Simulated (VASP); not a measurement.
# ZrRe2 with r2SCAN: from relaxation to properties, part 3 of 8

Aim: relax ZrRe2, then compute properties on the relaxed cell. The start is a computed cell from the Materials Project.

VASP 6.6.1; r2SCAN; plane waves and PAW (Zr_sv, Re).

Still holding for the runs below: The k-mesh is coarse for a metal.

So far. Step 2 (Relaxing cell and atoms (r2SCAN)): It ends with a largest force of 0.003 eV/Å and a pressure of 0.06 GPa. Step 3 (Single point with fields (r2SCAN)): In this run the pressure is 0.07 GPa, small enough to go on.

### 4. Bands along the symmetry lines (r2SCAN)

The mesh alone shows little of the dispersion and can miss band extrema, so KPOINTS_OPT adds a path through the symmetry points after the self-consistent cycle.

Contents of INCAR:

```
SYSTEM = ZrRe2
PREC = Accurate
ENCUT = 400
EDIFF = 1E-06
NELM = 100
ISMEAR = 1
SIGMA = 0.2
LREAL = .FALSE.
ALGO = Normal
METAGGA = R2SCAN
LASPH = .TRUE.
NBANDS = 80
LORBIT = 11
LWAVE = .FALSE.
LCHARG = .FALSE.
KPAR = 8
```

Contents of POSCAR:

```
ZrRe2
1.0
    5.2678669738      0.0000000000      0.0000000000
   -2.6339334869      4.5621066231      0.0000000000
    0.0000000000      0.0000000000      8.6452029665
Zr Re
4 8
Direct
    0.3333333300      0.6666666700      0.4363658626
    0.6666666700      0.3333333300      0.9363658626
    0.6666666700      0.3333333300      0.5636341374
    0.3333333300      0.6666666700      0.0636341374
    0.6565673328      0.8282836614      0.7500000000
    0.3434326672      0.1717163386      0.2500000000
    0.8282836614      0.1717163386      0.2500000000
    0.1717163386      0.3434326672      0.7500000000
    0.1717163386      0.8282836614      0.7500000000
    0.8282836614      0.6565673328      0.2500000000
    0.0000000000      0.0000000000      0.5000000000
    0.0000000000      0.0000000000      0.0000000000
```

Contents of KPOINTS:

```
Automatic mesh
0
Gamma
5 5 3
0 0 0
```

Contents of KPOINTS_OPT:

```
Line mode
12
Line-mode
Reciprocal
  0.00000000   0.00000000   0.00000000 GAMMA
  0.50000000   0.00000000   0.00000000 M

  0.50000000   0.00000000   0.00000000 M
  0.33333333   0.33333333   0.00000000 K

  0.33333333   0.33333333   0.00000000 K
  0.00000000   0.00000000   0.00000000 GAMMA

  0.00000000   0.00000000   0.00000000 GAMMA
  0.00000000   0.00000000   0.50000000 A

  0.00000000   0.00000000   0.50000000 A
  0.50000000   0.00000000   0.50000000 L

  0.50000000   0.00000000   0.50000000 L
  0.33333333   0.33333333   0.50000000 H

  0.33333333   0.33333333   0.50000000 H
  0.00000000   0.00000000   0.50000000 A

  0.50000000   0.00000000   0.50000000 L
  0.50000000   0.00000000   0.00000000 M

  0.33333333   0.33333333   0.00000000 K
  0.33333333   0.33333333   0.50000000 H
```

PAW data sets: Zr_sv and Re (PBE family, release 64).

The run is started by

```console
mpirun -np 8 vasp_std
```

The program printed:

```text
[banner, memory and clock lines left out]
running    8 mpi-ranks, on    1 nodes
 distrk:  each k-point on    1 cores,    8 groups
 distr:  one band on    1 cores,    1 groups

 POSCAR found type information on POSCAR ZrRe
 POSCAR found :  2 types and      12 ions
 [... a notice as in an earlier step ...]

 [... a notice as in an earlier step ...]

 LDA part: xc-table for (None), standard interpolation
 POSCAR, INCAR and KPOINTS ok, starting setup
 FFT: planning ... GRIDC
 FFT: planning ... GRID_SOFT
 FFT: planning ... GRID
 WAVECAR not read
 entering main loop
       N       E                     dE             d eps       ncg     rms          rms(c)
DAV:   1     0.874482811946E+03    0.87448E+03   -0.36413E+04  2936   0.144E+03
DAV:   2    -0.343145467297E+03   -0.12176E+04   -0.11108E+04  2992   0.104E+03
DAV:   3    -0.506371079544E+03   -0.16323E+03   -0.14405E+03  3192   0.452E+02
DAV:   4    -0.535621097929E+03   -0.29250E+02   -0.27887E+02  3064   0.175E+02
DAV:   5    -0.544097660686E+03   -0.84766E+01   -0.84163E+01  3040   0.921E+01    0.784E+01
DAV:   6    -0.516596584295E+03    0.27501E+02   -0.27019E+01  2744   0.492E+01    0.290E+01
DAV:   7    -0.516261910635E+03    0.33467E+00   -0.10345E+01  2968   0.204E+01    0.141E+01
DAV:   8    -0.515672661460E+03    0.58925E+00   -0.24015E+00  2880   0.213E+01    0.263E+00
DAV:   9    -0.515735170703E+03   -0.62509E-01   -0.62887E-01  3008   0.554E+00    0.121E+00
DAV:  10    -0.515737423543E+03   -0.22528E-02   -0.97205E-02  2984   0.250E+00    0.352E-01
DAV:  11    -0.515740841074E+03   -0.34175E-02   -0.20971E-02  3064   0.133E+00    0.316E-01
DAV:  12    -0.515741128766E+03   -0.28769E-03   -0.45176E-03  3080   0.728E-01    0.187E-01
DAV:  13    -0.515741247920E+03   -0.11915E-03   -0.96873E-04  2960   0.216E-01    0.827E-02
DAV:  14    -0.515741242097E+03    0.58235E-05   -0.24653E-04  3160   0.157E-01    0.153E-02
DAV:  15    -0.515741233978E+03    0.81186E-05   -0.63035E-05  2592   0.741E-02    0.193E-02
DAV:  16    -0.515741234779E+03   -0.80104E-06   -0.14428E-05  1680   0.269E-02    0.448E-03
DAV:  17    -0.515741235853E+03   -0.10737E-05   -0.41549E-06  1592   0.153E-02    0.739E-03
DAV:  18    -0.515741236255E+03   -0.40148E-06   -0.12736E-06  1472   0.110E-02
   1 F= -.51574124E+03 E0= -.51575033E+03  d E =0.272890E-01
 Start KPOINTS_OPT (optional k-point list driver)
k-point batch [1-10\108]
       N       E                     dE             ncg
DAV:   1     0.107644485674E+05    0.22366E+04     2816
DAV:   2    -0.215170064532E+04   -0.12916E+05     2960
DAV:   3    -0.379132730971E+04   -0.16396E+04     3192
DAV:   4    -0.406706386911E+04   -0.27574E+03     3056
DAV:   5    -0.413137556337E+04   -0.64312E+02     2920
DAV:   6    -0.415195087535E+04   -0.20575E+02     3120
DAV:   7    -0.415670703210E+04   -0.47562E+01     2936
DAV:   8    -0.415785542565E+04   -0.11484E+01     3136
DAV:   9    -0.415813308881E+04   -0.27766E+00     3032
DAV:  10    -0.415820167115E+04   -0.68582E-01     3144
DAV:  11    -0.415821878331E+04   -0.17112E-01     3048
DAV:  12    -0.415822414596E+04   -0.53627E-02     3008
DAV:  13    -0.415822508355E+04   -0.93759E-03     2432
DAV:  14    -0.415822531830E+04   -0.23475E-03     1832
DAV:  15    -0.415822538312E+04   -0.64825E-04     1672
DAV:  16    -0.415822540029E+04   -0.17173E-04     1584
DAV:  17    -0.415822540478E+04   -0.44888E-05     1480
DAV:  18    -0.415822540604E+04   -0.12544E-05     1416
DAV:  19    -0.415822540641E+04   -0.36943E-06     1360
[...]
k-point batch [101-108\108]
       N       E                     dE             ncg
DAV:   1     0.136048776569E+05   -0.99924E+04     2264
DAV:   2     0.312960712081E+04   -0.10475E+05     2360
DAV:   3     0.176637499057E+04   -0.13632E+04     2560
DAV:   4     0.153408683397E+04   -0.23229E+03     2360
DAV:   5     0.147711571613E+04   -0.56971E+02     2368
DAV:   6     0.146069113979E+04   -0.16425E+02     2488
DAV:   7     0.145756630128E+04   -0.31248E+01     2392
DAV:   8     0.145703091122E+04   -0.53539E+00     2512
DAV:   9     0.145693990875E+04   -0.91002E-01     2424
DAV:  10     0.145692209406E+04   -0.17815E-01     2528
DAV:  11     0.145691943491E+04   -0.26592E-02     2432
DAV:  12     0.145691882745E+04   -0.60746E-03     2096
DAV:  13     0.145691875282E+04   -0.74627E-04     1440
DAV:  14     0.145691873729E+04   -0.15533E-04     1384
DAV:  15     0.145691873448E+04   -0.28087E-05     1328
DAV:  16     0.145691873417E+04   -0.31518E-06     1256
```

Run time: 9.9 min. Hardware: 8 MPI ranks of Intel Xeon 6975P-C (Granite Rapids), shared host; peak memory 3.3 GiB.

From OUTCAR (step 4):

```text
 Found     10 irreducible k-points:

   k-points           NKPTS =     10   k-points in BZ     NKDIM =     10   number of bands    NBANDS=     80

   NELECT =     104.0000    total number of electrons

 E-fermi :   8.5965

 k-point     1 :       0.0000    0.0000    0.0000
  band No.  band energies     occupation
    ...
     44       7.5389      2.00000
     45       7.9034      2.00001
     46       7.9034      2.00001
     47       8.3989      2.04771
     48       8.4896      1.77695
     49       8.7087      0.19645
     50       8.7087      0.19644
     51       8.8913     -0.05760
     52       8.8913     -0.05760
     53       8.8987     -0.05430
    ...

 k-point     2 :       0.2000    0.0000    0.0000
  band No.  band energies     occupation
    ...
     47       7.6866      2.00000
     48       7.8736      2.00000
     49       8.3222      2.06553
     50       8.4494      1.94343
     51       8.4901      1.77447
     52       8.7655     -0.00129
     53       8.9316     -0.03926
     54       8.9839     -0.01948
     55       9.0621     -0.00482
     56       9.0915     -0.00259
    ...

  Total        0.0853969      0.0853969      0.0468566      0.0000000     -0.0000000      0.0000000
  in kB        0.6585325      0.6585325      0.3613316      0.0000000     -0.0000000      0.0000000
  external PRESSURE =       0.5594655 kB  Pullay stress =       0.0000000 kB

 POSITION                                       TOTAL-FORCE (eV/Angst)
 -----------------------------------------------------------------------------------
     -0.00000      3.04140      3.77247         0.000000     -0.000000      0.001717
      2.63393      1.52070      8.09507         0.000000      0.000000      0.001717
      2.63393      1.52070      4.87273         0.000000      0.000000     -0.001717
     -0.00000      3.04140      0.55013         0.000000     -0.000000     -0.001717
      1.27707      3.77872      6.48390        -0.002467     -0.001424     -0.000000
      1.35687      0.78339      2.16130         0.002467      0.001424      0.000000
      3.91100      0.78339      2.16130        -0.002467      0.001424     -0.000000
      0.00000      1.56678      6.48390         0.000000      0.002849      0.000000
     -1.27707      3.77872      6.48390         0.002467     -0.001424      0.000000
      2.63393      2.99533      2.16130        -0.000000     -0.002849      0.000000
      0.00000      0.00000      4.32260         0.000000      0.000000      0.000000
      0.00000      0.00000      0.00000         0.000000      0.000000      0.000000
 -----------------------------------------------------------------------------------
    total drift:                                0.000031     -0.000018      0.000016

  FREE ENERGIE OF THE ION-ELECTRON SYSTEM (eV)
  ---------------------------------------------------
  free  energy   TOTEN  =      -515.7412362545 eV

  energy  without entropy=     -515.7685252670  energy(sigma->0) =     -515.75033259

 total charge
# of ion       s       p       d       tot
------------------------------------------
    1        2.187   6.017   1.475   9.679
    2        2.187   6.017   1.475   9.679
    3        2.187   6.017   1.475   9.679
    4        2.187   6.017   1.475   9.679
    5        0.660   0.659   4.817   6.136
    6        0.660   0.659   4.817   6.136
    7        0.660   0.659   4.817   6.136
    8        0.660   0.659   4.817   6.136
    9        0.660   0.659   4.817   6.136
   10        0.660   0.659   4.817   6.136
   11        0.636   0.668   4.780   6.084
   12        0.636   0.668   4.780   6.084
--------------------------------------------------
tot         13.982  29.360  44.361  87.702

[... 8 parts as in an earlier step ...]

[... 5 further parts left out ...]
```

Spin-orbit coupling is off here; with elements this heavy it splits and shifts levels by tenths of an eV or more.

Numbers from this step:

```
SCF cycles : 18
bands      : 80
pressure   : 0.05595 GPa
```

The electronic bands at the labelled points (eV, zero at the Fermi level; # counts the bands kept):

| point | #33 | #34 | #35 | #36 | #37 | #38 | #39 | #40 |
| --- | --- | --- | --- | --- | --- | --- | --- | --- |
| Γ | 0.11 | 0.11 | 0.29 | 0.29 | 0.30 | 0.69 | 0.69 | 0.71 |
| 0.55 of the way | -0.68 | -0.41 | -0.25 | -0.03 | 0.32 | 0.51 | 0.53 | 0.58 |
| M | -1.88 | -1.57 | -0.08 | 0.30 | 0.47 | 0.70 | 0.78 | 0.81 |
| 0.55 of the way | -1.78 | -1.61 | -0.28 | -0.18 | -0.06 | 0.25 | 0.27 | 0.68 |
| K | -1.57 | -1.53 | -0.38 | -0.33 | -0.33 | -0.16 | -0.16 | 0.53 |
| 0.55 of the way | -0.62 | -0.52 | -0.16 | -0.06 | 0.32 | 0.34 | 0.40 | 0.58 |
| Γ | 0.11 | 0.11 | 0.29 | 0.29 | 0.30 | 0.69 | 0.69 | 0.71 |
| 0.55 of the way | 0.32 | 0.32 | 0.34 | 0.34 | 0.60 | 0.60 | 0.60 | 0.66 |
| A | 0.41 | 0.41 | 0.41 | 0.41 | 0.53 | 0.53 | 0.53 | 0.53 |
| 0.45 of the way | -0.43 | -0.43 | -0.12 | -0.12 | 0.17 | 0.17 | 0.21 | 0.21 |
| L | -0.70 | -0.70 | -0.60 | -0.60 | 0.06 | 0.06 | 0.41 | 0.41 |
| 0.45 of the way | -0.84 | -0.84 | -0.58 | -0.58 | -0.27 | -0.27 | 0.56 | 0.56 |
| H | -0.95 | -0.95 | -0.87 | -0.87 | -0.52 | -0.52 | 0.29 | 0.29 |
| 0.45 of the way | -0.78 | -0.78 | -0.25 | -0.25 | -0.17 | -0.17 | 0.14 | 0.14 |
| A | 0.41 | 0.41 | 0.41 | 0.41 | 0.53 | 0.53 | 0.53 | 0.53 |
| jump to L | -0.70 | -0.70 | -0.60 | -0.60 | 0.06 | 0.06 | 0.41 | 0.41 |
| 0.45 of the way | -1.49 | -1.22 | -0.20 | -0.14 | 0.21 | 0.42 | 0.63 | 0.64 |
| M | -1.88 | -1.57 | -0.08 | 0.30 | 0.47 | 0.70 | 0.78 | 0.81 |
| jump to K | -1.57 | -1.53 | -0.38 | -0.33 | -0.33 | -0.16 | -0.16 | 0.53 |
| 0.45 of the way | -1.38 | -1.29 | -0.55 | -0.55 | -0.51 | 0.08 | 0.08 | 0.22 |
| H | -0.95 | -0.95 | -0.87 | -0.87 | -0.52 | -0.52 | 0.29 | 0.29 |

Of the projections kept (Zr, Re), the largest for each band there; the rest of the weight can lie on other orbitals:

| point | #33 | #34 | #35 | #36 | #37 | #38 | #39 | #40 |
| --- | --- | --- | --- | --- | --- | --- | --- | --- |
| Γ | Re 0.68 | Re 0.68 | Re 0.72 | Re 0.72 | Re 0.53 | Re 0.60 | Re 0.60 | Zr 0.64 |
| M | Re 0.92 | Re 0.94 | Re 0.93 | Re 0.66 | Re 0.70 | Re 0.95 | Zr 0.51 | Zr 0.57 |
| K | Re 0.99 | Re 0.62 | Re 0.89 | Re 0.68 | Re 0.68 | Re 0.83 | Re 0.83 | Re 0.79 |
| Γ | Re 0.68 | Re 0.68 | Re 0.72 | Re 0.72 | Re 0.53 | Re 0.60 | Re 0.60 | Zr 0.64 |
| A | Re 0.64 | Re 0.64 | Re 0.64 | Re 0.64 | Re 0.66 | Re 0.66 | Re 0.66 | Re 0.66 |
| L | Re 0.80 | Re 0.80 | Re 0.85 | Re 0.85 | Re 0.90 | Re 0.90 | Re 0.80 | Re 0.80 |

There is no gap at this level.

(Part 3 of 8 ends here.)

[Lines on the potential files, build, host, timing and source positions are cut from VASP's logs without a mark.]

[Logs are printed without paths, hosts, clocks, repeated set-up lines and the standing remarks that a program may print on its own settings, such as how far it seeks lower states.]

[Hosts, paths, dates, database ids (printed as entryN), source tags and the programs' standing remarks are cut or masked in the printed files.]

[A measured line is paired with the nearest computed mode of its activity, which favours agreement.]

[In band tables of VASP the shares of atoms and orbitals are scaled to a sum of 1 inside the atoms' spheres.]
